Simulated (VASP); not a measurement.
Given:

```
CELL_PARAMETERS angstrom
      1.62179    -2.80902     0.00000
      1.62179     2.80902     0.00000
      0.00000     0.00000     5.27893
ATOMIC_POSITIONS crystal
  Ga 0.66667 0.33333 0.50003
  Ga 0.33333 0.66667 0.00003
  N  0.66667 0.33333 0.87697
  N  0.33333 0.66667 0.37697
```

Computed with RPBE GGA, VASP's PBE PAW potentials (set 64) (plane waves; VASP). Settings: 520 eV cut-off, 9×9×5 Γ-centred mesh, tetrahedra with Blöchl corrections, potentials Ga_d N.

The cores are frozen, which limits the accuracy of field gradients.

Give the principal components of the electric field gradient (V/Å²) and the asymmetry η at each nucleus.

| atom | Vxx | Vyy | Vzz | η |
|---|---|---|---|---|
| Ga1 | -2.3 | -2.3 | 4.5 | 0.00 |
| Ga2 | -2.3 | -2.3 | 4.5 | 0.00 |
| N3 | -0.3 | -0.3 | 0.7 | 0.01 |
| N4 | -0.3 | -0.3 | 0.7 | 0.01 |

The compound is GaN in the wurtzite structure. Each atom sits on a threefold axis, so η is zero by symmetry, and the 0.01 at N is numerical noise. It was relaxed first, which changed the volume by +5 %.
